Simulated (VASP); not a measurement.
Computed with PBEsol GGA, VASP's PBE PAW potentials (set 64) (plane waves; VASP).

Input for VASP

KPOINTS:
```
Automatic mesh
0
Gamma
9 9 9
0 0 0
```

File POSCAR:
```
MgS
1
    0.0000000000     2.5018698535     2.5018698535
    2.5018698535     0.0000000000     2.5018698535
    2.5018698535     2.5018698535    -0.0000000000
Mg S
1 1
Direct
  0.0000000000   0.0000000000   0.0000000000
  0.5000000000   0.5000000000   0.5000000000
```

### INCAR
```
# general
SYSTEM   =  MgS
PREC     =  Accurate
ENCUT    =  500
LREAL    =  .False.   # projection in real space or not
LASPH    =  .True.   # aspherical one-centre terms

# electronic loop
EDIFF    =  1E-6   # SCF stop (eV)
NELM     =  100   # most electronic steps
ALGO     =  Normal   # blocked Davidson

# smearing
ISMEAR   =  0   # Gaussian
SIGMA    =  0.05   # width (eV)

# functional
GGA      =  PS   # PBEsol

# ions
IBRION   =  2   # conjugate gradients
NSW      =  40   # most ionic steps
ISIF     =  3
EDIFFG   =  -0.02   # ionic stop
PSTRESS  =  100   # kbar

# output
LWAVE    =  .False.
LCHARG   =  .False.
```

POTCAR, in this order: Mg S (PBE.64 set). Program: vasp_std.

What VASP printed:

### OSZICAR
```
       N       E                     dE             d eps       ncg     rms          rms(c)
DAV:   1     0.227760703286E+02    0.22776E+02   -0.38091E+03   600   0.811E+02
DAV:   2    -0.838375624941E+01   -0.31160E+02   -0.29736E+02   744   0.110E+02
DAV:   3    -0.931483158670E+01   -0.93108E+00   -0.93108E+00   672   0.252E+01
DAV:   4    -0.931930313687E+01   -0.44716E-02   -0.44716E-02   920   0.194E+00
DAV:   5    -0.931930595714E+01   -0.28203E-05   -0.28203E-05   720   0.464E-02    0.470E+00
DAV:   6    -0.902113894503E+01    0.29817E+00   -0.69755E-01   576   0.426E+00    0.359E+00
DAV:   7    -0.897951836620E+01    0.41621E-01   -0.20507E-01   704   0.242E+00    0.214E+00
DAV:   8    -0.897761213507E+01    0.19062E-02   -0.72596E-03   680   0.682E-01    0.700E-01
DAV:   9    -0.897753450508E+01    0.77630E-04   -0.25663E-04   696   0.135E-01    0.210E-01
DAV:  10    -0.897753933078E+01   -0.48257E-05   -0.28753E-05   784   0.356E-02    0.451E-02
DAV:  11    -0.897754029551E+01   -0.96473E-06   -0.53968E-07   544   0.622E-03
   1 F= -.70226898E+01 E0= -.70226898E+01  d E =-.702269E+01
```

OUTCAR:
```
------------------------ aborting loop because EDIFF is reached ----------------------------------------
  FORCE on cell =-STRESS in cart. coord.  units (eV):
  Direction    XX          YY          ZZ          XY          YZ          ZX
  --------------------------------------------------------------------------------------
  Total        1.9516071      1.9516071      1.9516071      0.0000000      0.0000000      0.0000000
  in kB       99.8340848     99.8340848     99.8340848      0.0000000      0.0000000      0.0000000
  external PRESSURE =      -0.1659152 kB  Pullay stress =     100.0000000 kB
  volume of cell :       31.32
      direct lattice vectors                 reciprocal lattice vectors
     0.000000000  2.501869854  2.501869854    -0.199850524  0.199850524  0.199850524
     2.501869854  0.000000000  2.501869854     0.199850524 -0.199850524  0.199850524
     2.501869854  2.501869854  0.000000000     0.199850524  0.199850524 -0.199850524
 POSITION                                       TOTAL-FORCE (eV/Angst)
 -----------------------------------------------------------------------------------
      0.00000      0.00000      0.00000         0.000000      0.000000      0.000000
      2.50187      2.50187      2.50187         0.000000      0.000000      0.000000
 -----------------------------------------------------------------------------------
    total drift:                                0.000000      0.000000      0.000000
  FREE ENERGIE OF THE ION-ELECTRON SYSTEM (eV)
  ---------------------------------------------------
  free  energy   TOTEN  =        -8.9775402955 eV

  energy  without entropy=       -8.9775402955  energy(sigma->0) =       -8.97754030
  enthalpy is  TOTEN    =        -7.0226897694 eV   P V=        1.9548505261

 reached required accuracy - stopping structural energy minimisation
```
(Selected blocks of OUTCAR.)

### OUTCAR
```
 val. band max:        4.7952158130   @ k =   0.0000   0.0000   0.0000

 cond. band min:       7.8698926508   @ k =   0.4444   0.4444   0.0000


 Fermi energy:         5.0839005607

 k-point     1 :       0.0000    0.0000    0.0000
  band No.  band energies     occupation
      1      -8.6199      2.00000
      2       4.7952      2.00000
      3       4.7952      2.00000
      4       4.7952      2.00000
      5       9.3768      0.00000
      6      12.5440      0.00000
      7      12.5440      0.00000
      8      12.5440      0.00000

 k-point     2 :       0.1111    0.0000    0.0000
  band No.  band energies     occupation
      1      -8.4751      2.00000
      2       3.8470      2.00000
      3       4.6892      2.00000
      4       4.6892      2.00000
      5      10.0088      0.00000
      6      12.3384      0.00000
      7      12.8069      0.00000
      8      12.8069      0.00000

 k-point     3 :       0.2222    0.0000    0.0000
  band No.  band energies     occupation
      1      -8.0684      2.00000
      2       2.0804      2.00000
      3       4.4465      2.00000
      4       4.4465      2.00000
      5      10.1154      0.00000
      6      12.7801      0.00000
      7      12.7801      0.00000
      8      13.2970      0.00000

 k-point     4 :       0.3333    0.0000    0.0000
  band No.  band energies     occupation
      1      -7.5051      2.00000
      2       0.4268      2.00000
      3       4.2055      2.00000
      4       4.2055      2.00000
      5       9.6639      0.00000
      6      12.1726      0.00000
      7      12.1726      0.00000
      8      15.1969      0.00000

 k-point     5 :       0.4444    0.0000    0.0000
  band No.  band energies     occupation
      1      -7.0408      2.00000
      2      -0.6196      2.00000
      3       4.0638      2.00000
      4       4.0638      2.00000
      5       9.3892      0.00000
      6      11.7896      0.00000
      7      11.7896      0.00000
...
```

The structure was generated: MgS was put into the rock salt type (Fm-3m), which need not be its known phase. It was relaxed first under an external pressure of 10 GPa.
